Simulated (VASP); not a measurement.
OSZICAR of a VASP run on CsBr (CsCl type):

OSZICAR:
```
       N       E                     dE             d eps       ncg     rms          rms(c)
DAV:   1     0.398544645205E+02    0.39854E+02   -0.70315E+03   480   0.118E+03
DAV:   2    -0.574013590750E+02   -0.97256E+02   -0.91510E+02   716   0.185E+02
DAV:   3    -0.646857692290E+02   -0.72844E+01   -0.72504E+01   596   0.571E+01
DAV:   4    -0.647604858914E+02   -0.74717E-01   -0.74675E-01   564   0.660E+00
DAV:   5    -0.647610826950E+02   -0.59680E-03   -0.59669E-03   600   0.595E-01    0.173E+00
DAV:   6    -0.613920378035E+02    0.33690E+01   -0.49236E-01   504   0.657E+00    0.131E+00
DAV:   7    -0.603765659022E+02    0.10155E+01   -0.54974E-01   524   0.603E+00    0.478E-01
DAV:   8    -0.613349924455E+02   -0.95843E+00   -0.36485E-01   488   0.641E+00    0.490E-01
DAV:   9    -0.611773649001E+02    0.15763E+00   -0.17224E-01   480   0.623E+00    0.256E-01
DAV:  10    -0.613002270123E+02   -0.12286E+00   -0.20380E-01   488   0.614E+00    0.101E-01
DAV:  11    -0.611394150626E+02    0.16081E+00   -0.83172E-02   480   0.468E+00    0.752E-02
DAV:  12    -0.611488525566E+02   -0.94375E-02   -0.16475E-02   520   0.214E+00    0.613E-02
DAV:  13    -0.611556344549E+02   -0.67819E-02   -0.31899E-03   492   0.881E-01    0.335E-02
DAV:  14    -0.611579013096E+02   -0.22669E-02   -0.15703E-03   508   0.555E-01    0.137E-02
DAV:  15    -0.611573093185E+02    0.59199E-03   -0.13088E-03   480   0.599E-01    0.141E-02
DAV:  16    -0.611574258581E+02   -0.11654E-03   -0.27613E-05   588   0.829E-02    0.110E-02
DAV:  17    -0.611579637608E+02   -0.53790E-03   -0.55503E-04   488   0.383E-01    0.228E-03
DAV:  18    -0.611579897423E+02   -0.25981E-04   -0.12336E-05   516   0.475E-02    0.125E-03
DAV:  19    -0.611579907248E+02   -0.98254E-06   -0.21480E-06   552   0.239E-02    0.840E-04
DAV:  20    -0.611579907417E+02   -0.16904E-07   -0.90747E-07   508   0.164E-02
   1 F= -.61157991E+02 E0= -.61157991E+02  d E =-.106071E-14
```

Problem. Which electronic solver shows in the log?

Solution. It is blocked Davidson (ALGO = Normal, or the opening steps of other solvers). The INCAR had ALGO = Normal.

Problem. Can the final energy be trusted as converged?

Solution. The run converged. It stopped with EDIFF = 1E-7, NELM = 100 (SCAN meta-GGA, plane waves, VASP's PBE PAW potentials (set 64)).

The compound is CsBr in the CsCl type structure. This cell is one point of a volume scan, at 0.97 of the reference volume.
